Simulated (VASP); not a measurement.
Calculation: PBE GGA, VASP's PBE PAW potentials (set 64) (plane waves; VASP).

The input files of a VASP run:

POSCAR:
```
MoS2
1.0
  3.1460700000   0.0000000000   0.0000000000
 -1.5730350000   2.7245770000   0.0000000000
  0.0000000000   0.0000000000  13.0155570000
Mo S
2 4
Direct
  0.0000000000   0.0000000000   0.2500000000
  0.0000000000   0.0000000000   0.7500000000
  0.3333330000   0.6666670000   0.3677400000
  0.6666670000   0.3333330000   0.6322600000
  0.6666670000   0.3333330000   0.8677400000
  0.3333330000   0.6666670000   0.1322600000
```

File KPOINTS:
```
Regular mesh
0
gamma
  6 6 2
0 0 0
```

INCAR:
```
SYSTEM = MoS2
PREC = Accurate
ENCUT = 300
EDIFF = 1E-6
NELM = 100
ALGO = Normal
LREAL = .FALSE.
LASPH = .TRUE.
ISMEAR = 0
SIGMA = 0.01
GGA = PE
LMAXMIX = 4
LWAVE = .FALSE.
LCHARG = .FALSE.
ISIF = 2
```

POTCAR, in this order: Mo_sv S (PBE.64 set). Program: vasp_std.

The resulting files:

File OSZICAR:
```
       N       E                     dE             d eps       ncg     rms          rms(c)
DAV:   1     0.315643126480E+03    0.31564E+03   -0.23442E+04  1052   0.104E+03
DAV:   2    -0.303127175685E+02   -0.34596E+03   -0.33876E+03  1125   0.317E+02
DAV:   3    -0.460416509914E+02   -0.15729E+02   -0.15643E+02  1100   0.620E+01
DAV:   4    -0.463815286483E+02   -0.33988E+00   -0.33931E+00  1093   0.884E+00
DAV:   5    -0.463898695303E+02   -0.83409E-02   -0.83376E-02  1123   0.127E+00    0.364E+01
DAV:   6    -0.441851299155E+02    0.22047E+01   -0.20605E+01   977   0.243E+01    0.137E+01
DAV:   7    -0.438219509156E+02    0.36318E+00   -0.77604E+00   994   0.146E+01    0.853E+00
DAV:   8    -0.435483557725E+02    0.27360E+00   -0.12735E+00  1135   0.632E+00    0.278E+00
DAV:   9    -0.435592863312E+02   -0.10931E-01   -0.14158E-01  1196   0.171E+00    0.131E+00
DAV:  10    -0.435521328939E+02    0.71534E-02   -0.60816E-02  1049   0.137E+00    0.265E-01
DAV:  11    -0.435521290979E+02    0.37960E-05   -0.28127E-03  1114   0.295E-01    0.136E-01
DAV:  12    -0.435520918842E+02    0.37214E-04   -0.36121E-04  1156   0.964E-02    0.558E-02
DAV:  13    -0.435521213482E+02   -0.29464E-04   -0.22548E-04  1130   0.769E-02    0.201E-02
DAV:  14    -0.435521194544E+02    0.18938E-05   -0.24209E-05  1052   0.289E-02    0.875E-03
DAV:  15    -0.435521205470E+02   -0.10925E-05   -0.32767E-06   978   0.768E-03    0.357E-03
DAV:  16    -0.435521203397E+02    0.20726E-06   -0.68354E-07   716   0.520E-03
   1 F= -.43552120E+02 E0= -.43552120E+02  d E =-.959314E-31
```

### OUTCAR
```
------------------------ aborting loop because EDIFF is reached ----------------------------------------
  FORCE on cell =-STRESS in cart. coord.  units (eV):
  Direction    XX          YY          ZZ          XY          YZ          ZX
  --------------------------------------------------------------------------------------
  Total        3.9605097      3.9605110      5.3916336      0.0000000      0.0000000      0.0000000
  in kB       56.8763135     56.8763326     77.4284795      0.0000000      0.0000000      0.0000000
  external PRESSURE =      63.7270419 kB  Pullay stress =       0.0000000 kB
  volume of cell :      111.57
      direct lattice vectors                 reciprocal lattice vectors
     3.146070000  0.000000000  0.000000000     0.317856882  0.183514725  0.000000000
    -1.573035000  2.724577000  0.000000000     0.000000000  0.367029451  0.000000000
     0.000000000  0.000000000 13.015557000     0.000000000  0.000000000  0.076831134
 POSITION                                       TOTAL-FORCE (eV/Angst)
 -----------------------------------------------------------------------------------
      0.00000      0.00000      3.25389         0.000000     -0.000000     -0.000000
      0.00000      0.00000      9.76167        -0.000000      0.000000      0.000000
     -0.00000      1.81639      4.78634         0.000000     -0.000000      0.804618
      1.57304      0.90819      8.22922        -0.000000      0.000000     -0.804618
      1.57304      0.90819     11.29412        -0.000000      0.000000      0.804618
     -0.00000      1.81639      1.72144         0.000000     -0.000000     -0.804618
 -----------------------------------------------------------------------------------
    total drift:                                0.000000      0.000000      0.000000
  FREE ENERGIE OF THE ION-ELECTRON SYSTEM (eV)
  ---------------------------------------------------
  free  energy   TOTEN  =       -43.5521203397 eV

  energy  without entropy=      -43.5521203397  energy(sigma->0) =      -43.55212034
```
(Selected blocks of OUTCAR.)

At this cut-off the stress carries a Pulay error, which pulls relaxed volumes low.

The structure comes from a computed database's MoS2 entry; how it stands against other phases isn't given here. The lattice vectors were scaled by 0.98 from that entry's before the run, so the cell is compressed (volume -5.9 %), and neither cell nor atoms were relaxed.
